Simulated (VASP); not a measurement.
A cell of As (a7) near equilibrium:

```
As
1.0
    3.73005    -1.90983    -0.00269
    3.73005     1.90983    -0.00269
    2.75447     0.00000     3.15810
As
2
Cartesian
  2.31960   0.00000   0.71595
  7.89495   0.00000   2.43678
```

The numbers are results of PBE GGA, VASP's PBE PAW potentials (set 64) (plane waves; VASP 6.6.1), not measurements.

```json
[
 {"run": "as it is", "ΔE (meV/atom)": "0.0", "σxx": "0.07", "σyy": "-0.02", "σzz": "-0.01", "largest shear component, with its sign (GPa)": "0.03", "largest force (eV/Å)": "0.004"},
 {"run": "after one change", "ΔE (meV/atom)": "0.7", "σxx": "0.07", "σyy": "0.02", "σzz": "-0.01", "largest shear component, with its sign (GPa)": "0.49", "largest force (eV/Å)": "0.109"}
]
```
Stress is in GPa, positive when the cell is compressed.

What was changed between the two runs?
(A) isotropic strain of +0.5 %
(B) atom 1 (As) moved by -0.025 Å along y
(C) uniaxial strain of +3.0 % along y with the ions relaxed
(D) isotropic strain of +4.0 %

B, atom 1 (As) moved by -0.025 Å along y

The compound is As in the a7 structure.
